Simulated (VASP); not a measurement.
Calculation: PBE GGA, VASP's PBE PAW potentials (set 64) (plane waves; VASP).

Input for VASP

**KPOINTS**
```
Automatic mesh
0
Gamma
9 9 9
0 0 0
```

### INCAR
```
SYSTEM  =  K
PREC  =  Accurate; ENCUT  =  520; LREAL  =  .FALSE.
LASPH  =  .TRUE.
EDIFF  =  1E-6; NELM  =  100; ALGO  =  Normal
ISMEAR  =  1; SIGMA  =  0.1
GGA  =  PE
ISIF  =  2
LWAVE  =  .FALSE.; LCHARG  =  .FALSE.
```

**POSCAR**
```
K
1.0
 -2.6400000000   2.6400000000   2.6400000000
  2.6400000000  -2.6400000000   2.6400000000
  2.6400000000   2.6400000000  -2.6400000000
K
1
Cartesian
  0.0000000000   0.0000000000   0.0000000000
```

POTCAR, in this order: K_sv (PBE.64 set). Program: vasp_std.

Output of the run:

File OUTCAR:
```
 ion  position               nearest neighbor table
   1  0.000  0.000  0.000-
  LATTYP: Found a body centered cubic cell.
 ALAT       =     5.2800000000
 Subroutine PRICEL returns:
 Original cell was already a primitive cell.
 Subroutine GETGRP returns: Found 48 space group operations
The static configuration has the point symmetry O_h .
The dynamic configuration has the point symmetry O_h .
 Subroutine INISYM returns: Found 48 space group operations
 Subroutine IBZKPT returns following result:
 Found     35 irreducible k-points:

 Following reciprocal coordinates:
            Coordinates               Weight
  0.000000  0.000000  0.000000      1.000000
  0.111111  0.000000  0.000000     12.000000
  0.222222  0.000000  0.000000     12.000000
  0.333333  0.000000  0.000000     12.000000
  0.444444  0.000000  0.000000     12.000000
  0.111111  0.111111  0.000000     24.000000
  0.222222  0.111111  0.000000     48.000000
  0.333333  0.111111  0.000000     48.000000
  0.444444  0.111111  0.000000     24.000000
  0.222222  0.222222  0.000000     24.000000
...
```

### OSZICAR
```
       N       E                     dE             d eps       ncg     rms          rms(c)
DAV:   1     0.446303774772E+02    0.44630E+02   -0.36578E+03   560   0.866E+02
DAV:   2     0.401112040406E+00   -0.44229E+02   -0.44015E+02   568   0.210E+02
DAV:   3    -0.102829601830E+01   -0.14294E+01   -0.14253E+01   928   0.341E+01
DAV:   4    -0.104961616620E+01   -0.21320E-01   -0.21294E-01   912   0.337E+00
DAV:   5    -0.104973583127E+01   -0.11967E-03   -0.11967E-03   912   0.198E-01    0.198E+00
DAV:   6    -0.104989320655E+01   -0.15738E-03   -0.14064E-03   960   0.284E-01    0.122E+00
DAV:   7    -0.105031156425E+01   -0.41836E-03   -0.28857E-03   872   0.409E-01    0.510E-02
DAV:   8    -0.105037094858E+01   -0.59384E-04   -0.12164E-04   864   0.149E-01    0.212E-02
DAV:   9    -0.105038667521E+01   -0.15727E-04   -0.12331E-05   840   0.351E-02    0.104E-02
DAV:  10    -0.105038532986E+01    0.13454E-05   -0.37335E-06   904   0.183E-02    0.117E-03
DAV:  11    -0.105038527099E+01    0.58871E-07   -0.41297E-08   520   0.224E-03
   1 F= -.10503853E+01 E0= -.10502464E+01  d E =-.416492E-03
```

**OUTCAR**
```
------------------------ aborting loop because EDIFF is reached ----------------------------------------
  FORCE on cell =-STRESS in cart. coord.  units (eV):
  Direction    XX          YY          ZZ          XY          YZ          ZX
  --------------------------------------------------------------------------------------
  Total       -0.0046720     -0.0046720     -0.0046720      0.0000000      0.0000000      0.0000000
  in kB       -0.1017051     -0.1017051     -0.1017051      0.0000000      0.0000000      0.0000000
  external PRESSURE =      -0.1017051 kB  Pullay stress =       0.0000000 kB
  volume of cell :       73.60
      direct lattice vectors                 reciprocal lattice vectors
    -2.640000000  2.640000000  2.640000000     0.000000000  0.189393939  0.189393939
     2.640000000 -2.640000000  2.640000000     0.189393939  0.000000000  0.189393939
     2.640000000  2.640000000 -2.640000000     0.189393939  0.189393939  0.000000000
 POSITION                                       TOTAL-FORCE (eV/Angst)
 -----------------------------------------------------------------------------------
      0.00000      0.00000      0.00000        -0.000000     -0.000000     -0.000000
 -----------------------------------------------------------------------------------
    total drift:                               -0.000000     -0.000000      0.000000
  FREE ENERGIE OF THE ION-ELECTRON SYSTEM (eV)
  ---------------------------------------------------
  free  energy   TOTEN  =        -1.0503852710 eV

  energy  without entropy=       -1.0499687791  energy(sigma->0) =       -1.05024644
```
(Selected blocks of OUTCAR.)

### OUTCAR
```
 val. band max:       -0.1818591444   @ k =  -0.3333   0.4444   0.1111

 cond. band min:      -0.0726374166   @ k =   0.4444   0.0000   0.0000


 Fermi energy:        -0.1279440884

 k-point     1 :       0.0000    0.0000    0.0000
  band No.  band energies     occupation
      1     -32.2543      2.00000
      2     -15.7039      2.00000
      3     -15.7039      2.00000
      4     -15.7039      2.00000
      5      -2.2768      2.00000
      6       4.1723      0.00000
      7       4.1723      0.00000
      8       4.1723      0.00000

 k-point     2 :       0.1111    0.0000    0.0000
  band No.  band energies     occupation
      1     -32.2538      2.00000
      2     -15.7119      2.00000
      3     -15.7066      2.00000
      4     -15.7039      2.00000
      5      -2.1237      2.00000
      6       3.9172      0.00000
      7       3.9807      0.00000
      8       4.2941      0.00000

 k-point     3 :       0.2222    0.0000    0.0000
  band No.  band energies     occupation
      1     -32.2526      2.00000
      2     -15.7320      2.00000
      3     -15.7133      2.00000
      4     -15.7038      2.00000
      5      -1.6765      2.00000
      6       3.0663      0.00000
      7       3.5952      0.00000
      8       4.6533      0.00000

 k-point     4 :       0.3333    0.0000    0.0000
  band No.  band energies     occupation
      1     -32.2512      2.00000
      2     -15.7546      2.00000
      3     -15.7210      2.00000
      4     -15.7038      2.00000
      5      -0.9712      2.00000
      6       2.0340      0.00000
      7       3.2555      0.00000
      8       4.9194      0.00000

 k-point     5 :       0.4444    0.0000    0.0000
  band No.  band energies     occupation
      1     -32.2503      2.00000
      2     -15.7692      2.00000
      3     -15.7260      2.00000
      4     -15.7038      2.00000
      5      -0.0726      0.20432
      6       0.9825     -0.00000
      7       3.0679      0.00000
...
```

The compound is K in the bcc structure. The cell was not relaxed at this level. The run is one of a series of settings (ENCUT = 520 against the base run), some of them coarse on purpose.
